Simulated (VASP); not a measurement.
# Sb2TeO2 (I4/mmm) in VASP: relaxation of cell and atoms with PBE

Aim: the relaxation of cell and atoms of Sb2TeO2 with PBE.

All numbers are computed with VASP 6.6.1; they aren't measurements. Logs are shortened: lines on timing, memory, paths and dates and some standing lists are left out, and cuts for length are marked.

**1. Starting point**

The structure is tetragonal, space group I4/mmm (No. 139). Conventional cell: a = 3.943 Å, b = 3.943 Å, c = 12.376 Å, α = 90.00°, β = 90.00°, γ = 90.00°. Around Sb (site symmetry 4mm) lie 4 O at 2.68 Å. Around Te (site symmetry 4/mmm) lie 4 O at 1.97 Å. O (site symmetry mmm) is surrounded by 2 Te at 1.97 Å.

The cell was built by a generator and needn't be a form met in nature.

**2. Relaxation of cell and atoms, PBE**

File INCAR:

```
SYSTEM = Sb2TeO2
PREC = Normal
ENCUT = 520
EDIFF = 1E-4
ISMEAR = 0
SIGMA = 0.15
LREAL = .False.
LASPH = .True.
NELM = 60
ALGO = Fast
ISIF = 3
LWAVE = .False.
LCHARG = .False.
GGA = PE
IBRION = 2
NSW = 24
EDIFFG = -0.08
```

File KPOINTS:

```
regular mesh
0
Gamma
  5 5 5
  0 0 0
```

File POSCAR:

```
Sb2TeO2
1.0
   -1.9714122800      1.9714122800      6.1878330900
    1.9714122800     -1.9714122800      6.1878330900
    1.9714122800      1.9714122800     -6.1878330900
Sb Te O
2 1 2
Direct
    0.3529999900      0.3529999900      0.0000000000
    0.6470000100      0.6470000100      0.0000000000
    0.0000000000      0.0000000000      0.0000000000
    0.5000000000      0.0000000000      0.5000000000
    0.0000000000      0.5000000000      0.5000000000
```

Potentials or basis: VASP PAW PBE potentials, release 64 (Sb, Te, O).

Started as:

```bash
$ cat potpaw_PBE.64/Sb/POTCAR potpaw_PBE.64/Te/POTCAR potpaw_PBE.64/O/POTCAR > POTCAR
$ mpirun -np 1 vasp_std > vasp.out
```

OUTCAR:

```text
SYSTEM = Sb2TeO2
   PREC = Normal
   ENCUT = 520
   EDIFF = 1E-4
   ISMEAR = 0
   LREAL = .False.
   LASPH = .True.
   NELM = 60
   ISIF = 3
   GGA = PE
   IBRION = 2
   NSW = 24
   EDIFFG = -0.08

 ion  position               nearest neighbor table
   1  0.353  0.353  0.000-   5 2.68   4 2.68   4 2.68   5 2.68   3 3.33   3 3.33   3 3.33   3 3.33
                             2 3.64   2 3.78   2 3.78   2 3.78   2 3.78
   2  0.647  0.647  0.000-   4 2.68   5 2.68   4 2.68   5 2.68   3 3.33   3 3.33   3 3.33   3 3.33
                             1 3.64   1 3.78   1 3.78   1 3.78   1 3.78
   3  0.000  0.000  0.000-   4 1.97   5 1.97   5 1.97   4 1.97   2 3.33   2 3.33   2 3.33   1 3.33
                             2 3.33   1 3.33   1 3.33   1 3.33
   4  0.500  0.000  0.500-   3 1.97   3 1.97   2 2.68   2 2.68   1 2.68   1 2.68
   5  0.000  0.500  0.500-   3 1.97   3 1.97   2 2.68   2 2.68   1 2.68   1 2.68

  LATTYP: Found a body centered tetragonal cell.
 ALAT       =     3.9428245600
 C/A-ratio  =     3.1387818534

  Lattice vectors:

 A1 = (  -1.9714122800,   1.9714122800,   6.1878330900)
 A2 = (   1.9714122800,  -1.9714122800,   6.1878330900)
 A3 = (   1.9714122800,   1.9714122800,  -6.1878330900)

Analysis of symmetry for initial positions (statically):
=====================================================================
 Subroutine PRICEL returns:
 Original cell was already a primitive cell.

 Routine SETGRP: Setting up the symmetry group for a
 body centered tetragonal supercell.

 Subroutine GETGRP returns: Found 16 space group operations
 (whereof 16 operations were pure point group operations)
 out of a pool of 16 trial point group operations.

The static configuration has the point symmetry D_4h.

Analysis of symmetry for dynamics (positions and initial velocities):
=====================================================================
 Subroutine PRICEL returns:
 Original cell was already a primitive cell.

 Routine SETGRP: Setting up the symmetry group for a
 body centered tetragonal supercell.

 Subroutine GETGRP returns: Found 16 space group operations
 (whereof 16 operations were pure point group operations)
 out of a pool of 16 trial point group operations.

The dynamic configuration has the point symmetry D_4h.

 Subroutine INISYM returns: Found 16 space group operations
 (whereof 16 operations are pure point group operations),
 and found     1 'primitive' translations

----------------------------------------------------------------------------------------

                                     Primitive cell

  volume of cell :      96.1952

  direct lattice vectors                    reciprocal lattice vectors
    -1.971412280  1.971412280  6.187833090     0.000000000  0.253625284  0.080803731
     1.971412280 -1.971412280  6.187833090     0.253625284  0.000000000  0.080803731
     1.971412280  1.971412280 -6.187833090     0.253625284  0.253625284  0.000000000

  length of vectors
     6.786914697  6.786914697  6.786914697     0.266186077  0.266186077  0.358680317

  position of ions in fractional coordinates (direct lattice)
     0.352999990  0.352999990  0.000000000
     0.647000010  0.647000010  0.000000000
     0.000000000  0.000000000  0.000000000
     0.500000000  0.000000000  0.500000000
     0.000000000  0.500000000  0.500000000

  ion indices of the primitive-cell ions
   primitive index   ion index
                 1           1
                 2           2
                 3           3
                 4           4
                 5           5

----------------------------------------------------------------------------------------

 KPOINTS: regular mesh

Automatic generation of k-mesh.
 Grid dimensions read from file:
 generate k-points for:    5    5    5

 Generating k-lattice:

  Cartesian coordinates                     Fractional coordinates (reciprocal lattice)
     0.000000000  0.050725057  0.016160746     0.200000000  0.000000000 -0.000000000
     0.050725057  0.000000000  0.016160746     0.000000000  0.200000000 -0.000000000
     0.050725057  0.050725057  0.000000000     0.000000000  0.000000000  0.200000000

  Length of vectors
     0.053237215  0.053237215  0.071736063

  Shift w.r.t. Gamma in fractional coordinates (k-lattice)
     0.000000000  0.000000000  0.000000000

 Subroutine IBZKPT returns following result:
 ===========================================

 Found     18 irreducible k-points:

 Following reciprocal coordinates:
            Coordinates               Weight
  0.000000  0.000000  0.000000      1.000000
  0.200000  0.000000  0.000000      8.000000
  0.400000  0.000000  0.000000      8.000000
  0.200000  0.200000  0.000000      8.000000
  0.400000  0.200000  0.000000     16.000000
 -0.400000  0.200000  0.000000     16.000000
[... 10 lines left out ...]
 -0.400000  0.400000  0.400000      4.000000
 -0.400000 -0.400000  0.400000      2.000000
   k-points           NKPTS =     18   k-points in BZ     NKDIM =     18   number of bands    NBANDS=     18
   number of dos      NEDOS =    301   number of ions     NIONS =      5
   total plane-waves  NPLWV =  64000
   dimension x,y,z NGX =    40 NGY =   40 NGZ =   40
   dimension x,y,z NGXF=    80 NGYF=   80 NGZF=   80
   ions per type =               2   1   2
   NGX,Y,Z   is equivalent  to a cutoff of   9.80,  9.80,  9.80 a.u.
   NGXF,Y,Z  is equivalent  to a cutoff of  19.60, 19.60, 19.60 a.u.
 SYSTEM =  Sb2TeO2
   PREC   = normal    normal or accurate (medium, high low for compatibility)
   ISTART =      0    job   : 0-new  1-cont  2-samecut
   ICHARG =      2    charge: 1-file 2-atom 10-const
   ISPIN  =      1    spin polarized calculation?
   LNONCOLLINEAR =      F non collinear calculations
   LSORBIT =      F    spin-orbit coupling
   LASPH  =      T    aspherical Exc in radial PAW
   ENCUT  =  520.0 eV  38.22 Ry    6.18 a.u.  12.62 12.62 12.62*2*pi/ulx,y,z
   NELM   =     60;   NELMIN=  2; NELMDL= -5     # of ELM steps
   EDIFF  = 0.1E-03   stopping-criterion for ELM
   LREAL  =      F    real-space projection
   EDIFFG = -.8E-01   stopping-criterion for IOM
   NSW    =     24    number of steps for IOM
   IBRION =      2    ionic relax: 0-MD 1-quasi-New 2-CG
   NFREE  =      1    steps in history (QN), initial steepest desc. (CG)
   ISIF   =      3    stress and relaxation
   ISYM   =      2    0-nonsym 1-usesym 2-fastsym
   POTIM  = 0.5000    time-step for ionic-motion
   TEBEG  =    0.0;   TEEND  =   0.0 temperature during run
   PSTRESS=    0.0 pullay stress
   NELECT =      28.0000    total number of electrons
   NUPDOWN=      -1.0000    fix difference up-down
   EMIN   =  10.00;   EMAX   =-10.00  energy-range for DOS
   EFERMI =   0.00;   METHOD = LEGACY
   ISMEAR =     0;   SIGMA  =   0.15  broadening in eV -4-tet -1-fermi 0-gaus
   EFERMI_NEDOS =   21; number of points for ismear=-14 and -15
   IALGO  =     68    algorithm
   IMIX   =      4    mixing-type and parameters
     AMIX     =   0.40;   BMIX     =  1.00
     AMIX_MAG =   1.60;   BMIX_MAG =  1.00
  volume/ion in A,a.u.               =      19.24       129.83
  Fermi-wavevector in a.u.,A,eV,Ry     =   1.084950  2.050258 16.015639  1.177116
  Thomas-Fermi vector in A             =   2.221052
   LORBIT       =      0    0 simple, 1 ext, 2 COOP (PROOUT), +10 PAW based schemes
   GGA     = PE    functional components
   LHFCALC =     F    Hartree Fock is set to
   AEXX    =    0.0000 exact exchange contribution
   IVDW    =     0    specifies the selected vdW correction
   LEPSILON=     F    determine dielectric tensor
   LRPA    =     F    only Hartree local field effects (RPA)
 conjugate gradient relaxation of ions
 non-spin polarized calculation
 RMM-DIIS sequential band-by-band and
 Gauss-broadening in eV      SIGMA  =   0.15
  energy-cutoff  :      520.00
  volume of cell :       96.20
 maximum number of plane-waves:      2623
   NGX = 25   NGY = 25   NGZ = 25

--------------------------------------- Ionic step        1  -------------------------------------------

 number of electron      28.0000015 magnetization

 Free energy of the ion-electron system (eV)
  ---------------------------------------------------
  ext. energy  EPLUGINS =         0.00000000
  ---------------------------------------------------
  free energy    TOTEN  =       -19.15852895 eV

  energy without entropy =      -19.11599328  energy(sigma->0) =      -19.13726112

------------------------ aborting loop because EDIFF is reached ----------------------------------------

  FORCE on cell =-STRESS in cart. coord.  units (eV):
  Direction    XX          YY          ZZ          XY          YZ          ZX
  --------------------------------------------------------------------------------------
  -------------------------------------------------------------------------------------
  Total       16.2817776     16.2817776      2.9441625      0.0000000      0.0000000      0.0000000
  in kB      271.1807787    271.1807787     49.0364314      0.0000000      0.0000000      0.0000000
  external PRESSURE =     197.1326629 kB  Pullay stress =       0.0000000 kB
[... 24 lines left out ...]
  energy  without entropy=      -19.1159932838  energy(sigma->0) =      -19.13726112

--------------------------------------- Ionic step        2  -------------------------------------------

 number of electron      28.0000009 magnetization

 E-fermi :   4.2579     XC(G=0):  -8.9639

 val. band max:        4.2207030931   @ k =   0.4000   0.4000   0.0000
 cond. band min:       4.3279508135   @ k =   0.4000   0.2000   0.0000
 fundamental gap:      0.1072477204
 Fermi energy:         4.2578619049

 k-point     1 :       0.0000    0.0000    0.0000
  band No.  band energies     occupation
      1     -14.1413      2.00000
      2     -13.0445      2.00000
      3      -5.4965      2.00000
      4      -4.8067      2.00000
      5      -4.1481      2.00000
      6      -2.2108      2.00000
[... 10 lines left out ...]
     17       5.9924      0.00000
     18       6.2164      0.00000
[... 426 lines left out ...]
  FREE ENERGIE OF THE ION-ELECTRON SYSTEM (eV)
  ---------------------------------------------------
  free  energy   TOTEN  =       -20.6758509066 eV

  energy  without entropy=      -20.6377508069  energy(sigma->0) =      -20.65680086

 E-fermi :   6.3326     XC(G=0):  -9.7443

 val. band max:        6.1285137196   @ k =  -0.4000  -0.4000   0.4000
 cond. band min:       6.3756613413   @ k =   0.0000   0.0000   0.0000
 fundamental gap:      0.2471476218
 Fermi energy:         6.3326034897

 k-point     1 :       0.0000    0.0000    0.0000
  band No.  band energies     occupation
      1     -13.5870      2.00000
      2     -11.8742      2.00000
      3      -3.6917      2.00000
      4      -2.5832      2.00000
      5      -2.4902      2.00000
      6      -1.6258      2.00000
[... 10 lines left out ...]
     17       8.4877      0.00000
     18       8.8694      0.00000
[... 340 lines left out ...]
      2     -11.8745      2.00000
      3      -4.0338      2.00000
      4      -2.7523      2.00000
      5      -1.7898      2.00000
      6      -1.6396      2.00000
[... 10 lines left out ...]
     17       7.6149      0.00000
     18       7.6149      0.00000

 E-fermi :  11.5926     XC(G=0): -11.7044

 val. band max:       11.5270238864   @ k =   0.4000   0.0000   0.0000
 cond. band min:      11.6307921192   @ k =  -0.2000   0.2000   0.0000
 fundamental gap:      0.1037682329
 Fermi energy:        11.5926373532

 k-point     1 :       0.0000    0.0000    0.0000
  band No.  band energies     occupation
      1      -9.1028      2.00000
      2      -6.5130      2.00000
      3      -1.6707      2.00000
      4       1.4055      2.00000
      5       3.1141      2.00000
      6       3.1141      2.00000
[... 10 lines left out ...]
     17      14.7584      0.00000
     18      18.0409      0.00000
[... 340 lines left out ...]
      2      -6.5416      2.00000
      3      -2.3543      2.00000
      4      -0.8416      2.00000
      5       2.4796      2.00000
      6       2.4796      2.00000
[... 10 lines left out ...]
     17      15.1944      0.00000
     18      18.8606      0.00000

[... ionic steps 4 to 18 ...]

--------------------------------------- Ionic step       19  -------------------------------------------

 number of electron      27.9999992 magnetization

------------------------ aborting loop because EDIFF is reached ----------------------------------------

  FORCE on cell =-STRESS in cart. coord.  units (eV):
  Direction    XX          YY          ZZ          XY          YZ          ZX
  --------------------------------------------------------------------------------------
  -------------------------------------------------------------------------------------
  Total        0.1814475      0.1814475     -0.0237518      0.0000000      0.0000000      0.0000000
  in kB        3.0784705      3.0784705     -0.4029770      0.0000000      0.0000000      0.0000000
  external PRESSURE =       1.9179880 kB  Pullay stress =       0.0000000 kB
[... 63 lines left out ...]
  energy  without entropy=      -22.8201677129  energy(sigma->0) =      -22.82790698

--------------------------------------- Ionic step       21  -------------------------------------------

 number of electron      27.9999991 magnetization

 Free energy of the ion-electron system (eV)
  ---------------------------------------------------
  ext. energy  EPLUGINS =         0.00000000
  ---------------------------------------------------
  free energy    TOTEN  =       -22.84182312 eV

  energy without entropy =      -22.82645749  energy(sigma->0) =      -22.83414031

 E-fermi :   7.7544     XC(G=0): -10.4148

 val. band max:        7.7515091845   @ k =  -0.4000   0.4000   0.2000
 cond. band min:       7.7895714080   @ k =   0.2000   0.2000   0.0000
 fundamental gap:      0.0380622235
 Fermi energy:         7.7544376985

 k-point     1 :       0.0000    0.0000    0.0000
  band No.  band energies     occupation
      1     -11.5575      2.00000
      2      -9.6121      2.00000
      3      -3.9310      2.00000
      4      -0.4727      2.00000
      5       0.3179      2.00000
      6       0.3179      2.00000
[... 10 lines left out ...]
     17      12.2164      0.00000
     18      12.2164      0.00000
[... 387 lines left out ...]
  FREE ENERGIE OF THE ION-ELECTRON SYSTEM (eV)
  ---------------------------------------------------
  free  energy   TOTEN  =       -22.8418231169 eV

  energy  without entropy=      -22.8264574947  energy(sigma->0) =      -22.83414031

 reached required accuracy - stopping structural energy minimisation
```

Run time: 6 min. Hardware: 1 thread of Intel Xeon 6975P-C (Granite Rapids), shared host; peak memory 0.28 GiB.

What came out:

```yaml
Free_energy: -22.8418 eV
Relaxed_volume: 18.89 Å³/atom
Relaxed_cell: a = 6.092 Å, b = 6.092 Å, c = 6.092 Å, α = 139.50°, β = 139.50°, γ = 58.61°
Space_group_after_relaxing_to_0.05_Å: I4/mmm (No. 139)
Energy_gained_by_relaxing: 736.7 meV/atom
Ionic_steps: 21
Pressure_after_relaxing: 0.4 GPa
Largest_force_after_relaxing: 0.069 eV/Å
Band_gap_on_the_k_mesh: none (metal or under the smearing width)
```

Forces on the atoms (eV/Å):
```
Sb   0.000  0.000 -0.069
Sb   0.000  0.000  0.069
Te   0.000  0.000  0.000
O    0.000  0.000  0.000
O    0.000  0.000  0.000
```

Stress tensor (GPa, compression positive):
```
0.21 0.00 0.00
0.00 0.21 0.00
0.00 0.00 0.64
```

The path:
```
step  energy change (eV)  largest force (eV/Å)  pressure (GPa)  volume (Å³)
   1              0.0000                3.2986           19.71        96.20
   2             -0.7562                0.7711          -12.16       132.45
   3             -1.5173                1.5388           -3.44       115.17
   4             -1.5178                1.5603           -3.36       114.77
   5             -1.9438                1.7126           -4.74       110.51
   6             -3.0974                1.4130           -1.84        97.72
   7              5.9975               15.5613           72.06        72.12
   8             -2.6213                2.1869            1.32        96.41
   9             -2.8346                0.6428           11.15        84.27
  10             -2.9852                1.6465            4.74        89.59
  11             -3.0022                1.4135            6.32        87.83
  12             -3.2111                0.5681            2.64        89.93
  13             -3.2200                0.3284            1.82        90.52
  14             -3.4370                0.2914           -0.58        92.81
  15             -3.6007                0.2223           -2.91        96.19
  16             -3.6231                0.1996           -3.31        97.53
  17             -3.6703                0.1879            1.15        93.58
  18             -3.6741                0.1925            0.27        94.37
  19             -3.6741                0.1891            0.19        94.43
  20             -3.6771                0.1572            0.18        94.44
  21             -3.6833                0.0692            0.35        94.45
```

Final structure:
```
Sb Te O
1.0
    -2.10834    2.10834    5.31204
     2.10834   -2.10834    5.31204
     2.10834    2.10834   -5.31204
Sb Te O
2 1 2
Direct
  0.28461 0.28461 0.00000
  0.71539 0.71539 0.00000
  0.00000 0.00000 0.00000
  0.50000 0.00000 0.50000
  0.00000 0.50000 0.50000
```

Caveat: the k mesh is coarse (spacing up to 0.45 Å⁻¹), so the values aren't converged; the relaxation stopped at a loose force limit of 0.08 eV/Å, so its end isn't a converged minimum. The run has no spin-orbit coupling, so splittings on Sb, Te are missing.
